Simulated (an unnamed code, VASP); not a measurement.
# Cross-check of NiF2 (1T-NiF2 bilayer, AB) between VASP and the unnamed code

Aim: how closely do two programs agree when they are given the same cell, functional and k mesh? The structure shown is the end of the unnamed-code relaxation below.

Method: plane waves, with VASP 6.6.1 beside it; PBE with D3(BJ), DFT+U, in the unnamed code.

## Step 1: Starting point

The cell holds 6 atoms: 4 F and 2 Ni. Cell: a = 3.099 Å, b = 3.099 Å, c = 44.797 Å, α = 90.0°, β = 90.0°, γ = 120.0°. Vacuum lies along c.

## Step 2: unnamed code: relaxation, PBE with D3(BJ), DFT+U

The unnamed code runs on its default PAW (the set named soft_2) files.

This run makes the geometry at which the two programs are then compared.

input.yaml reads:

```yaml
crystal:
  lattice:
    - [2.464748, 0.0, 0.0]
    - [-1.232374, 2.1345343819, 0.0]
    - [0.0, 0.0, 44.7968173949]
  atoms:
    - { symbol: F, position: [0.6666666667, 0.3333333333, 0.423021123] }
    - { symbol: Ni, position: [0.0, 0.0, 0.4464425267], spin: 2.0 }
    - { symbol: F, position: [0.3333333333, 0.6666666667, 0.4698639306] }
    - { symbol: F, position: [0.0, 0.0, 0.5301360694] }
    - { symbol: Ni, position: [0.3333333333, 0.6666666667, 0.5535574733], spin: -2.0 }
    - { symbol: F, position: [0.6666666667, 0.3333333333, 0.576978877] }
  periodic: [true, true, false]
magnetization:
  spin_polarized: true
kpoints:
  mp_grid: { grid: [18, 18, 1] }
hamiltonian:
  xc: pbe
  dispersion: d3bj
  hubbard: { sites: [{ species: Ni, l: d, u_eff: 3.0 }] }
scf:
  occupations: { method: fermi_dirac, width: 0.05 }
  convergence: { dr2_threshold: 1.0e-09 }
relax:
  f_tol: 0.004
  max_steps: 90
  cell: {}
output:
  write_potential: true
  write_density: true
  volumetric_format: npy
```

Started as:

```bash
$ dft run input.yaml --threads 4 --pin off --max-ram 6144MiB --backend cpu --events-out ev --progress --plain --runs-dir out
```

Numbers of over 12 decimals in the logs are rounded to 6 here.

What it wrote:

```text
Warning: relax.cell: scf.convergence.dr2_threshold = 1e-9 eV is looser than the 2.10155823612e-10 eV advised for a relaxation that steers and ends on the stress (1e-10 eV for each atom of the cell: 6, times the square of relax.cell.stress_2d_tol = 0.05 N/m over 16.9 Å (the atoms' height at the walk's start and 5 Å past either face), 2.959e-2 GPa, over a crystal's default 0.05). What an SCF threshold leaves in a stress goes as its square root, and in the free energy as the threshold itself, and one threshold admits the most on a small cell: [figures from the program's tests cut] Set scf.convergence.dr2_threshold to 2.10155823612e-10 eV or tighter. [rest of the remark cut]
F: projections on atomic orbitals take those of the free atom [He] 2s2 2p5, of charge +0.00 (hamiltonian.pseudopotentials.projection_atoms); the dataset's partial waves leave at most 1.6e-8 of an orbital's norm unspanned inside its sphere
Ni: projections on atomic orbitals take those of the free atom [Ne] 3s2 3p6 3d8 4s2, of charge +0.00 (hamiltonian.pseudopotentials.projection_atoms); the dataset's partial waves leave at most 1.6e-6 of an orbital's norm unspanned inside its sphere
Engine: dft, x86_64-unknown-linux-gnu
Pseudopotentials: kind: paw
Pseudopotential: F, paw, valence charge 7, recommended cutoff 420 eV (normal), F.paw
Pseudopotential: Ni, paw, valence charge 18, recommended cutoff 420 eV (normal), Ni.paw
Functional definition: PBE
  parameter kappa = 0.804
  parameter beta = 0.066725
  exchange = pbe_x(kappa = kappa, mu = beta*pi^2/3)
  correlation = pbe_c(beta = beta)
Crystal: 6 atoms, lattice volume = 235.680 Å³
Basis set: ecut = 420 eV, 4439 PW (Γ), exchange–correlation on 36×36×600 points (8 copies of the dense FFT grid, shifted against one another)
Bands: 41, of which v1, the nominal top of the filled ones, is band 32 counted from 1 (31 counted from 0)
Symmetry: 6 space group operations
Space group: P3m1 (ITA 156), of the structure as read, at distance tolerance 6.2e-5 Å
Magnetic group: BNS 164.87 (UNI 1317), of the structure as read, at distance tolerance 6.2e-5 Å
k-points: 37 of 324 (time reversal used)
Non-local potential: F, projectors of the file, l = 0: 2, l = 1: 2, l = 2: 1
Non-local potential: Ni, projectors of the file, l = 0: 3, l = 1: 2, l = 2: 3, l = 3: 1
PAW form: soft (Blöchl's): semilocal exchange-correlation on the pseudo side does not see the compensation charge
PAW one-centre angular grid: F, 110 points (default); XC on 64 Gauss nodes
PAW one-centre angular grid: Ni, 590 points (default); XC on 64 Gauss nodes
Initial density: superposition of atomic densities (neutral atoms: chi_scale 0, normalization atom)
Starting moments: Σ|m| = 4 μB on 2 of 6 sites
Starting magnetic order: antiferromagnet; an inversion exchanges its spin sublattices: spin-degenerate at every k-point
Initial wavefunctions: pseudopotential atomic-orbital guess
Functional: x = pbe(κ = 0.804, μ = 0.219515), c = pbe(β = 0.066725)
SCF iter   1: F=—  HF=-14901.520925 eV  |F-HF|=—  |Δ(HF+E_count)|=         —  Δρ=4.01e-2 (↑4.01e-2 ↓4.01e-2)  dr2=4.85e0  dr2_m=1.09e0  M=-0.000 μB ∫|m|=4.044 μB  β_m=0.30  ethr=3.10e-3  ⟨swp⟩=15.1  Hψ=22786  notcnv=0  defer=46
preconditioner: auto → Resta (q_TF=auto, 2.196 Å⁻¹)  ε∞=1.8  [insulator: Δε(μ)=0.907 eV  Ē_g=18.321 eV  σ=0.050 eV  W_gap=1.00  n_scr=30 (ndim 8)  ℏωp=16.8 eV  f_vac=0.784  D(μ)=0.00/eV (n_scr^D=0)  ε∞_Penn≈1.8  vacuum switching on, ρ_ref=2.4e-2 e/Å³]
spin=Collinear: Resta preconditioning applied to the charge; magnetization (m = ρ↑ − ρ↓) channel mixes plain (no charge-response kernel on spin).
SCF iter   2: F=—  HF=-14901.827759 eV  |F-HF|=—  |Δ(HF+E_count)|=   3.07e-1  Δρ=2.33e-2 (↑2.33e-2 ↓2.32e-2)  dr2=1.10e0  dr2_m=5.47e-1  M=-0.000 μB ∫|m|=4.051 μB  β_m=0.30  ethr=3.10e-3  ⟨swp⟩=4.5  Hψ=8344  notcnv=0  defer=128
SCF iter   3: F=—  HF=-14902.444760 eV  |F-HF|=—  |Δ(HF+E_count)|=   6.17e-1  Δρ=1.36e-2 (↑1.36e-2 ↓1.36e-2)  dr2=9.75e-2  dr2_m=2.91e-1  M=0.000 μB ∫|m|=4.054 μB  β_m=0.30  ethr=1.71e-3  ⟨swp⟩=5.6  Hψ=7478  notcnv=0  defer=137
SCF iter   4: F=—  HF=-14902.888183 eV  |F-HF|=—  |Δ(HF+E_count)|=   4.43e-1  Δρ=9.29e-3 (↑9.29e-3 ↓9.29e-3)  dr2=2.99e-2  dr2_m=1.46e-1  M=0.000 μB ∫|m|=4.060 μB  β_m=1.00  ethr=1.52e-4  ⟨swp⟩=3.8  Hψ=6920  notcnv=0  defer=228
[...]
SCF iter   4: F=—  HF=-14910.844551 eV  |F-HF|=—  |Δ(HF+E_count)|=   5.22e-1  Δρ=6.93e-3 (↑6.93e-3 ↓6.93e-3)  dr2=2.37e-2  dr2_m=1.41e-1  M=-0.000 μB ∫|m|=4.051 μB  β_m=1.00  ethr=2.59e-4  ⟨swp⟩=3.3  Hψ=5444  notcnv=0  defer=196
SCF iter   5: F=—  HF=-14911.085889 eV  |F-HF|=—  |Δ(HF+E_count)|=   2.41e-1  Δρ=1.23e-3 (↑1.22e-3 ↓1.23e-3)  dr2=6.95e-3  dr2_m=2.69e-3  M=0.000 μB ∫|m|=4.077 μB  β_m=1.00  ethr=3.70e-5  ⟨swp⟩=3.0  Hψ=7994  notcnv=0  defer=238
SCF iter   6: F=—  HF=-14911.230335 eV  |F-HF|=—  |Δ(HF+E_count)|=   1.44e-1  Δρ=4.04e-4 (↑4.04e-4 ↓4.04e-4)  dr2=7.54e-4  dr2_m=7.91e-5  M=0.000 μB ∫|m|=4.078 μB  β_m=1.00  ethr=1.09e-5  ⟨swp⟩=2.9  Hψ=6124  notcnv=0  defer=238
[...]
SCF iter  11: F=—  HF=-14911.398237 eV  |F-HF|=—  |Δ(HF+E_count)|=   1.27e-2  Δρ=2.69e-4 (↑2.69e-4 ↓2.69e-4)  dr2=4.09e-4  dr2_m=4.78e-5  M=0.000 μB ∫|m|=4.074 μB  β_m=0.65  ethr=6.87e-8  ⟨swp⟩=4.0  Hψ=8029  notcnv=0  defer=281
SCF iter  12: F=—  HF=-14911.398232 eV  |F-HF|=—  |Δ(HF+E_count)|=   5.60e-6  Δρ=2.09e-4 (↑2.08e-4 ↓2.09e-4)  dr2=2.67e-4  dr2_m=4.87e-5  M=0.000 μB ∫|m|=4.074 μB  β_m=0.65  ethr=6.87e-8  ⟨swp⟩=3.2  Hψ=7474  notcnv=0  defer=350
SCF iter  13: F=—  HF=-14911.398213 eV  |F-HF|=—  |Δ(HF+E_count)|=   1.88e-5  Δρ=5.85e-5 (↑5.85e-5 ↓5.85e-5)  dr2=8.83e-6  dr2_m=5.04e-6  M=0.000 μB ∫|m|=4.073 μB  β_m=0.78  ethr=6.87e-8  ⟨swp⟩=3.0  Hψ=6029  notcnv=0  defer=350
SCF iter  14: F=—  HF=-14911.398223 eV  |F-HF|=—  |Δ(HF+E_count)|=   1.06e-5  Δρ=3.86e-5 (↑3.86e-5 ↓3.85e-5)  dr2=8.86e-6  dr2_m=7.03e-7  M=0.000 μB ∫|m|=4.073 μB  β_m=0.68  ethr=1.38e-8  ⟨swp⟩=2.6  Hψ=5762  notcnv=0  defer=350
SCF iter  15: F=—  HF=-14911.398221 eV  |F-HF|=—  |Δ(HF+E_count)|=   2.16e-6  Δρ=7.22e-6 (↑7.22e-6 ↓7.21e-6)  dr2=1.31e-7  dr2_m=1.25e-7  M=0.000 μB ∫|m|=4.073 μB  β_m=0.84  ethr=1.38e-8  ⟨swp⟩=2.7  Hψ=5538  notcnv=0  defer=350
SCF iter  16: F=—  HF=-14911.398221 eV  |F-HF|=—  |Δ(HF+E_count)|=   1.11e-7  Δρ=1.27e-6 (↑1.27e-6 ↓1.27e-6)  dr2=5.32e-9  dr2_m=3.52e-9  M=0.000 μB ∫|m|=4.073 μB  β_m=0.92  ethr=2.05e-10  ⟨swp⟩=3.2  Hψ=6168  notcnv=0  defer=350
SCF iter  17: F=—  HF=-14911.398221 eV  |F-HF|=—  |Δ(HF+E_count)|=   3.39e-9  Δρ=9.65e-7 (↑9.65e-7 ↓9.45e-7)  dr2=9.37e-9  dr2_m=2.52e-10  M=0.000 μB ∫|m|=4.073 μB  β_m=0.72  ethr=8.31e-12  ⟨swp⟩=3.4  Hψ=6400  notcnv=0  defer=350
SCF iter  18: F=-14911.398221 eV  HF=-14911.398221 eV  |F-HF|=5.75e-10  |Δ(HF+E_count)|=   2.06e-9  Δρ=2.99e-7 (↑2.58e-7 ↓2.99e-7)  dr2=6.13e-10  dr2_m=7.76e-11  M=0.000 μB ∫|m|=4.073 μB  ethr=1.56e-12  ⟨swp⟩=2.7  Hψ=10701  notcnv=0
SCF 1 converged in 18 iterations: F = -14911.398221 eV  dr2 = 6.13e-10
a single-point calculation of the run's input, under the relaxation's own `scf.mixing.negative_modes` where the relaxation goes by `scf.lower_state_search: light` itself or types `scf.max_iter`, was made at the relaxed geometry, from the atoms, in 18 SCF iterations in all. It converged +0.0 meV from the relaxation's final energy, with moments (0.11, 1.71, 0.11, -0.11, -1.71, -0.11 Bohr magnetons, atom by atom), which does not count as lower, and the relaxation's result stands. No further magnetic order was relaxed to its end, and one can end lower (see `relax.adjacent_minimum`).
SCF converged after 8 iterations
an eigenvalue changed by more than its tolerance at an iteration that met the thresholds in force, so the SCF went on 3 times, its first undamped step at iteration 6: the last check found none over its tolerance
Magnetization: 0.0000 μB (32.0000 up, 32.0000 down)
Absolute magnetization: 4.0693 μB (∫|ρ↑−ρ↓|, with the PAW one-centre terms)
Spin contamination: 2.0024 ħ² per cell (⟨S²⟩ above its minimum at these occupations)
Per-site moments (μB) at R_I (Å): [(0.112629, 0.843216), (1.706995, 0.841776), (0.111546, 0.841776), (-0.111546, 0.841776), (-1.706996, 0.841776), (-0.112629, 0.843216)]
Free energy (F): -14911.398221 eV
Harris-Foulkes:  -14911.398221 eV  (|F-HF|=1.76e-10)
Internal energy: -14911.398221 eV  (E = F + TS)
E sigma→0 (E₀):  -14911.398221 eV
Fermi energy:    -6.860395 eV
--- Per-component energies (eV) ---
  E_band       = -1975.489899
  E_kinetic    = 1369.999328
  E_local      = -391771.321628  (includes V_loc(G=0)·N_el)
  E_nonlocal   = 1581.722463
  E_hartree    = 194403.017336
  E_xc         = -480.224174
  E_vxc        = -616.217597  (∫ρ·V_xc dr)
  E_hubbard    = 0.705304  (on-site DFT+U / exact-exchange correction)
  E_vhub       = -23.319081  (the Hubbard potential's part of the band-sum identity)
  E_paw        = -4067.647783  (= ΣΔE_a)
  E_vpaw       = -1322.398234  (= ΣTr[D̂ρ^β])
  E_aug_tail   = 0.009916  (compensation charges beyond the density's cutoff)
  E_ewald      = 184052.908215
  E_disp       = -0.567199  (pairwise vdW)
  E_smearing   = -0.000000  (= −TS)
  E_closure    = -0.000000  (closes the sum)
  Σ components = -14911.398221   (vs F -14911.398221, Δ=0.00e0)
--- Forces (eV/Å), atoms counted from 1 ---
  atom   1  F      0.00000000     0.00000000     0.00006495
  atom   2  Ni     0.00000000     0.00000000    -0.00008330
  atom   3  F      0.00000000    -0.00000000    -0.00003415
  atom   4  F      0.00000000     0.00000000     0.00003429
  atom   5  Ni    -0.00000000    -0.00000000     0.00008183
  atom   6  F     -0.00000000    -0.00000000    -0.00006400
  max |Σ_I F_I| component: 3.73e-7 eV/Å
--- 2D stress c σ (N/m, compression-positive) ---
        0.016719       0.000000       0.000000
        0.000000       0.016719      -0.000000
        0.000000      -0.000000       0.000000
  P = ½ c Tr σ = 0.0167 N/m
--- Band table (eV; the first three rows and the last of 74) ---
  k-point 0 ↑: bands = [... 28 lower, -9.4384, -8.7512, -8.6715, -8.6715, -4.5796, -4.5796, -3.6729, -2.8912, ... 5 higher]
  k-point 1 ↑: bands = [... 28 lower, -9.4135, -8.7520, -8.7248, -8.6887, -4.6148, -4.5816, -3.5543, -2.7885, ... 5 higher]
  k-point 2 ↑: bands = [... 28 lower, -9.3600, -8.8804, -8.7499, -8.7348, -4.7050, -4.5865, -3.2161, -2.4930, ... 5 higher]
  k-point 36 ↓: bands = [... 28 lower, -9.2045, -9.2036, -9.0960, -9.0919, -4.8287, -4.8253, 1.9019, 2.3525, ... 5 higher]
  the weakly bound empty levels are not read free of the cell's end (hubbard_term)
--- Relaxed structure (16 steps of the walk, 16 accepted, 4 SCFs on fresh bases) ---
  F+E_penalty+E_count = -14911.39822121 eV   max|allowed force component| = 8.324e-5 eV/Å   (the final SCF, on the basis selected at the relaxed cell)
  cell:  # Å, volume = 372.6741 Å³
    - [3.099386, 0.0, 0]
    - [-1.549693, 2.684147, 0]
    - [0, 0, 44.7968173949]
  atoms:
    - { symbol: F, position: [0.666667, 0.333333, 0.428841] }
    - { symbol: Ni, position: [0, 0, 0.450901] }
    - { symbol: F, position: [0.333333, 0.666667, 0.472798] }
    - { symbol: F, position: [0, 0, 0.527202] }
    - { symbol: Ni, position: [0.333333, 0.666667, 0.549099] }
    - { symbol: F, position: [0.666667, 0.333333, 0.571159] }
```

It took 5.3 min on 4 threads of Intel Xeon 6975P-C (Granite Rapids), shared host; peak memory 1.5 GiB.

The column dr2 measures how far the density is from self-consistency, as an energy; F and HF (Harris–Foulkes) agree once it is small.

(Part 1 of 2 ends here.)

[Lines on the potential files, build, host, timing and source positions are cut from VASP's logs without a mark.]

[Logs are printed without paths, hosts, clocks, repeated set-up lines and the standing remarks that a program may print on its own settings, such as how far it seeks lower states.]

[Hosts, paths, dates, database ids (printed as entryN), source tags and the programs' standing remarks are cut or masked in the printed files.]

[VASP runs that did not converge can be left out without a line of their own.]
